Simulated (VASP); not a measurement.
**Driving VASP from ASE on Ag3O**

Do ASE scripts that read Ag3O from different structure formats give one answer, and do several routes find one equilibrium volume? All runs use PBEsol. Left out of this account: 1 further run (fields: a reference on another mesh). The start is a cell from a database of measured crystal structures.

Main program and level: VASP 6.6.1; PBEsol; plane waves and PAW (Ag, O).

## 1. The structure

Symmetry: P-31m, No. 162, trigonal system. The conventional cell has a = 5.318 Å, b = 5.318 Å, c = 4.951 Å, α = 90.00°, β = 90.00°, γ = 120.00°. Nearest to Ag lie 2 O at 2.29 Å. Nearest to O lie 6 Ag at 2.29 Å. Farther neighbours and most contacts between anions are not listed.

## 2. Self-consistent run (PBEsol, through ASE)

A single point through ASE, with the structure read from a POSCAR.

run.py reads:

```python
import numpy as np
from ase.calculators.vasp import Vasp
from ase.io import read
from ase.dft.bandgap import bandgap

atoms = read('structure.vasp')

calc = Vasp(
    xc='pbesol',
    pp='PBE',
    prec='Accurate',
    encut=520,
    ediff=1e-06,
    nelm=100,
    ismear=-1,
    sigma=0.05,
    lreal=False,
    algo='Normal',
    nbands=48,
    lasph=True,
    lorbit=11,
    lwave=False,
    lcharg=False,
    kpar=8,
    isif=2,
    pp_version='64',
    setups={'Ag': '', 'O': ''},
    kpts=(7, 7, 6),
    gamma=True,
    txt='vasp.out',
)
atoms.calc = calc

print("energy (eV):", round(atoms.get_potential_energy(), 6))
print("Fermi level (eV):", round(calc.get_fermi_level(), 4))
print("forces (eV/A):")
print(np.round(atoms.get_forces(), 4))
print("stress (GPa, Voigt, tension positive):", np.round(atoms.get_stress() * 160.21766, 3))
gap, p1, p2 = bandgap(calc, direct=False)
print("gap on the mesh (eV):", round(gap, 4))
```

structure.vasp reads:

```
Ag3O
1.0
    5.3180000000      0.0000000000      0.0000000000
   -2.6590000000      4.6055230973      0.0000000000
    0.0000000000      0.0000000000      4.9510000000
Ag O
6 2
Direct
    0.3108500000      0.0000000000      0.2228000000
    0.0000000000      0.3108500000      0.2228000000
    0.6891500000      0.6891500000      0.2228000000
    0.0000000000      0.6891500000      0.7772000000
    0.6891500000      0.0000000000      0.7772000000
    0.3108500000      0.3108500000      0.7772000000
    0.3333333333      0.6666666667      0.5000000000
    0.6666666667      0.3333333333      0.5000000000
```

PAW data sets: Ag and O (PBE family, release 64).

Started as:

```
$ export ASE_VASP_COMMAND="mpirun -np 8 vasp_std"
$ python run.py
```

The program printed:

```text
energy (eV): -30.709575
Fermi level (eV): 6.6275
forces (eV/A):
[[-0.0197  0.     -0.1508]
 [ 0.0098 -0.017  -0.1508]
 [ 0.0098  0.017  -0.1508]
 [-0.0098  0.017   0.1508]
 [ 0.0197 -0.      0.1508]
 [-0.0098 -0.017   0.1508]
 [-0.      0.      0.    ]
 [-0.     -0.      0.    ]]
stress (GPa, Voigt, tension positive): [ 2.959  2.959  2.736 -0.     0.     0.   ]
gap on the mesh (eV): 0.0
```

Wall time 27 s (8 MPI ranks of AMD EPYC 9R45, shared host); peak memory 2.8 GiB.

The logs omit lines about the potential files and the build; timing stands in the text.

ASE turned this into the INCAR:

```
ENCUT = 520.000000
SIGMA = 0.050000
EDIFF = 1.00e-06
ALGO = Normal
GGA = PS
PREC = Accurate
ISIF = 2
ISMEAR = -1
KPAR = 8
LORBIT = 11
NBANDS = 48
NELM = 100
LASPH = .TRUE.
LCHARG = .FALSE.
LWAVE = .FALSE.
LREAL = .FALSE.
```

ASE turned this into the KPOINTS:

```
KPOINTS created by Atomic Simulation Environment
0
Gamma
7 7 6
0 0 0
```

VASP's own log, vasp.out:

```text
[banner, memory and clock lines left out]
running    8 mpi-ranks, on    1 nodes
 distrk:  each k-point on    1 cores,    8 groups
 distr:  one band on    1 cores,    1 groups

 POSCAR found type information on POSCAR AgO
 POSCAR found :  2 types and       8 ions
|                                                                             |
|           W    W    AA    RRRRR   N    N  II  N    N   GGGG   !!!           |
|           W    W   A  A   R    R  NN   N  II  NN   N  G    G  !!!           |
|           W    W  A    A  R    R  N N  N  II  N N  N  G       !!!           |
|           W WW W  AAAAAA  RRRRR   N  N N  II  N  N N  G  GGG   !            |
|           WW  WW  A    A  R   R   N   NN  II  N   NN  G    G                |
|           W    W  A    A  R    R  N    N  II  N    N   GGGG   !!!           |
|                                                                             |
|     For optimal performance we recommend to set                             |
|       NCORE = 2 up to number-of-cores-per-socket                            |
|     NCORE specifies how many cores store one orbital (NPAR=cpu/NCORE).      |
|     This setting can greatly improve the performance of VASP for DFT.       |
|     The default, NCORE=1 might be grossly inefficient on modern             |
|     multi-core architectures or massively parallel machines. Do your        |
|     Unfortunately you need to use the default for GW and RPA                |
|     calculations (for HF NCORE is supported but not extensively tested      |
|     yet).                                                                   |
|                                                                             |

|                                                                             |
|               ----> ADVICE to this user running VASP <----                  |
|                                                                             |
|     You enforced a specific xc type in the INCAR file but a different       |
|     [... a line on the potential file left out ...]
|     I HOPE YOU KNOW WHAT YOU ARE DOING!                                     |
|                                                                             |

 LDA part: xc-table for (Slater+PW92), standard interpolation
 POSCAR, INCAR and KPOINTS ok, starting setup
 FFT: planning ... GRIDC
 FFT: planning ... GRID_SOFT
 FFT: planning ... GRID
 WAVECAR not read
 entering main loop
       N       E                     dE             d eps       ncg     rms          rms(c)
DAV:   1     0.590571115773E+03    0.59057E+03   -0.40790E+04  3840   0.163E+03
DAV:   2    -0.403127967749E+01   -0.59460E+03   -0.56351E+03  4096   0.384E+02
DAV:   3    -0.357904390639E+02   -0.31759E+02   -0.31151E+02  4360   0.893E+01
DAV:   4    -0.361582451756E+02   -0.36781E+00   -0.36758E+00  4048   0.101E+01
DAV:   5    -0.361604510946E+02   -0.22059E-02   -0.22058E-02  4368   0.768E-01    0.184E+01
DAV:   6    -0.315017687269E+02    0.46587E+01   -0.25094E+01  5384   0.398E+01    0.142E+01
DAV:   7    -0.307622482961E+02    0.73952E+00   -0.41500E+00  4392   0.139E+01    0.846E+00
DAV:   8    -0.307313118405E+02    0.30936E-01   -0.11585E+00  3968   0.488E+00    0.253E+00
DAV:   9    -0.307164627889E+02    0.14849E-01   -0.74356E-02  5624   0.174E+00    0.483E-01
DAV:  10    -0.307151776930E+02    0.12851E-02   -0.18615E-02  4520   0.886E-01    0.188E-01
DAV:  11    -0.307149609974E+02    0.21670E-03   -0.12948E-03  4096   0.177E-01    0.748E-02
DAV:  12    -0.307149427459E+02    0.18252E-04   -0.18402E-04  4200   0.687E-02    0.192E-02
DAV:  13    -0.307149410474E+02    0.16985E-05   -0.17939E-05  4040   0.236E-02    0.789E-03
DAV:  14    -0.307149410157E+02    0.31700E-07   -0.21779E-06  2976   0.100E-02
   1 F= -.30714941E+02 E0= -.30709575E+02  d E =-.107329E-01
```

OUTCAR, selected parts (step 2):

```text
ion  position               nearest neighbor table
   1  0.311  0.000  0.223-   7 2.29   8 2.29   4 2.76   6 2.76   2 2.86   3 2.86   5 2.99   2 3.18
                             3 3.18   3 3.18   2 3.18   6 3.20   4 3.20   5 3.40
   2  0.000  0.311  0.223-   8 2.29   7 2.29   5 2.76   6 2.76   3 2.86   1 2.86   4 2.99   1 3.18
                             3 3.18   3 3.18   1 3.18   5 3.20   6 3.20   4 3.40
   3  0.689  0.689  0.223-   8 2.29   7 2.29   5 2.76   4 2.76   2 2.86   1 2.86   6 2.99   1 3.18
                             2 3.18   2 3.18   1 3.18   5 3.20   4 3.20   6 3.40
   4  0.000  0.689  0.777-   7 2.29   8 2.29   1 2.76   3 2.76   6 2.86   5 2.86   2 2.99   5 3.18
                             6 3.18   6 3.18   5 3.18   1 3.20   3 3.20   2 3.40
   5  0.689  0.000  0.777-   8 2.29   7 2.29   2 2.76   3 2.76   6 2.86   4 2.86   1 2.99   4 3.18
                             6 3.18   6 3.18   4 3.18   2 3.20   3 3.20   1 3.40
   6  0.311  0.311  0.777-   7 2.29   8 2.29   1 2.76   2 2.76   4 2.86   5 2.86   3 2.99   5 3.18
                             4 3.18   4 3.18   5 3.18   1 3.20   2 3.20   3 3.40
   7  0.333  0.667  0.500-   1 2.29   4 2.29   2 2.29   5 2.29   6 2.29   3 2.29
   8  0.667  0.333  0.500-   5 2.29   2 2.29   4 2.29   1 2.29   3 2.29   6 2.29

  LATTYP: Found a hexagonal cell.
 ALAT       =     5.3180000000
 C/A-ratio  =     0.9309890936

 Subroutine GETGRP returns: Found 12 space group operations
 (whereof 12 operations were pure point group operations)

The static configuration has the point symmetry D_3d.

 Found     40 irreducible k-points:

   k-points           NKPTS =     40   k-points in BZ     NKDIM =     40   number of bands    NBANDS=     48

   dimension x,y,z NGX =    40 NGY =   40 NGZ =   40
   dimension x,y,z NGXF=    80 NGYF=   80 NGZF=   80

   ENCUT  =  520.0 eV  38.22 Ry    6.18 a.u.   9.89  9.89  9.21*2*pi/ulx,y,z

   NELECT =      78.0000    total number of electrons

 k-points in reciprocal lattice and weights: KPOINTS created by Atomic Simulation Env
   0.00000000  0.00000000  0.00000000       0.003
   0.14285714  0.00000000  0.00000000       0.020
   0.28571429  0.00000000  0.00000000       0.020
   0.42857143 -0.00000000  0.00000000       0.020
   0.14285714  0.14285714  0.00000000       0.020
   0.28571429  0.14285714  0.00000000       0.041
   0.42857143  0.14285714  0.00000000       0.020
   0.28571429  0.28571429  0.00000000       0.020
   0.00000000  0.00000000  0.16666667       0.007
[...]
0.42857143  0.14285714  0.50000000       0.020
   0.28571429  0.28571429  0.50000000       0.020

 average (electrostatic) potential at core
       1 -71.5117       2 -71.5117       3 -71.5117       4 -71.5117       5 -71.5117
       6 -71.5117       7 -68.2573       8 -68.2573

 E-fermi :   6.6275

 k-point     1 :       0.0000    0.0000    0.0000
  band No.  band energies     occupation
    ...
     34       5.0167      2.00000
     35       5.0167      2.00000
     36       5.0413      2.00000
     37       5.9139      2.00000
     38       5.9139      2.00000
     39       6.7967      0.06568
     40       8.2986      0.00000
     41      10.9302      0.00000
     42      10.9302      0.00000
     43      11.8258      0.00000
    ...

 k-point     2 :       0.1429    0.0000    0.0000
  band No.  band energies     occupation
    ...
     35       5.0534      2.00000
     36       5.1413      2.00000
     37       5.6708      2.00000
     38       5.9765      2.00000
     39       6.6055      1.21640
     40       8.3826      0.00000
     41      10.0000      0.00000
     42      10.6363      0.00000
     43      11.0271      0.00000
     44      11.7009      0.00000
    ...

 k-point     3 :       0.2857    0.0000    0.0000
  band No.  band energies     occupation
    ...
     35       5.1223      2.00000
     36       5.2990      2.00000
     37       5.5019      2.00000
     38       6.1173      1.99993
     39       6.1564      1.99984
     40       7.5360      0.00000
     41       9.3142      0.00000
     42      10.1579      0.00000
     43      10.9658      0.00000
     44      11.5859      0.00000
    ...

  Total       -2.2395341     -2.2395341     -2.0709405      0.0000000      0.0000000     -0.0000000
  in kB      -29.5902088    -29.5902088    -27.3626392      0.0000000      0.0000000     -0.0000000
  external PRESSURE =     -28.8476856 kB  Pullay stress =       0.0000000 kB

  energy-cutoff  :      520.00
  volume of cell :      121.26
      direct lattice vectors                 reciprocal lattice vectors
     5.318000000  0.000000000  0.000000000     0.188040617  0.108565301  0.000000000
    -2.659000000  4.605523097  0.000000000     0.000000000  0.217130601  0.000000000
     0.000000000  0.000000000  4.951000000     0.000000000  0.000000000  0.201979398

 POSITION                                       TOTAL-FORCE (eV/Angst)
 -----------------------------------------------------------------------------------
      1.65310      0.00000      1.10308        -0.019664      0.000000     -0.150813
     -0.82655      1.43163      1.10308         0.009832     -0.017030     -0.150813
      1.83245      3.17390      1.10308         0.009832      0.017030     -0.150813
     -1.83245      3.17390      3.84792        -0.009832      0.017030      0.150813
      3.66490      0.00000      3.84792         0.019664     -0.000000      0.150813
      0.82655      1.43163      3.84792        -0.009832     -0.017030      0.150813
     -0.00000      3.07035      2.47550        -0.000000      0.000000      0.000000
      2.65900      1.53517      2.47550        -0.000000     -0.000000      0.000000
 -----------------------------------------------------------------------------------
    total drift:                               -0.000000     -0.000000     -0.000000

  FREE ENERGIE OF THE ION-ELECTRON SYSTEM (eV)
  ---------------------------------------------------
  free  energy   TOTEN  =       -30.7149410157 eV

  energy  without entropy=      -30.7042080677  energy(sigma->0) =      -30.70957454

 total charge
# of ion       s       p       d       tot
------------------------------------------
    1        0.358   0.271   9.175   9.804
    2        0.358   0.271   9.175   9.804
    3        0.358   0.271   9.175   9.804
    4        0.358   0.271   9.175   9.804
    5        0.358   0.271   9.175   9.804
    6        0.358   0.271   9.175   9.804
    7        1.577   3.285   0.000   4.862
    8        1.577   3.285   0.000   4.862
--------------------------------------------------
tot          5.301   8.195  55.052  68.548

[... 3 further parts left out ...]
```

The PAW data sets were made with PBE, which is usual practice but a small mismatch for other functionals. At this level the cell is under a tension of 2.9 GPa, so at these settings it is away from equilibrium.

This step gave:

```yaml
scf_cycles: 14
electrons: 78
bands: 48
irreducible_k_points: 40
symmetry_operations: 12
free_energy_toten: -30.71 eV
energy_at_zero_smearing: -30.71 eV
fermi_energy: 6.628 eV
pressure: -2.885 GPa
metallic: yes
```

Force by atom:

```
atom  x (eV/Å)  y (eV/Å)  z (eV/Å)   size
 Ag1    -0.020     0.000    -0.151  0.152
 Ag2     0.010    -0.017    -0.151  0.152
 Ag3     0.010     0.017    -0.151  0.152
 Ag4    -0.010     0.017     0.151  0.152
 Ag5     0.020     0.000     0.151  0.152
 Ag6    -0.010    -0.017     0.151  0.152
  O7     0.000     0.000     0.000  0.000
  O8     0.000     0.000     0.000  0.000
```

The pressure is -2.88 GPa and the largest force 0.152 eV/Å, so the cell is not at a minimum at these settings.

(Continued in part 2 of 4.)

[Lines on the potential files, build, host, timing and source positions are cut from VASP's logs without a mark.]

[Logs are printed without paths, hosts, clocks, repeated set-up lines and the standing remarks that a program may print on its own settings, such as how far it seeks lower states.]

[Hosts, paths, dates, database ids (printed as entryN), source tags and the programs' standing remarks are cut or masked in the printed files.]

[A measured line is paired with the nearest computed mode of its activity, which favours agreement.]

[In band tables of VASP the shares of atoms and orbitals are scaled to a sum of 1 inside the atoms' spheres.]
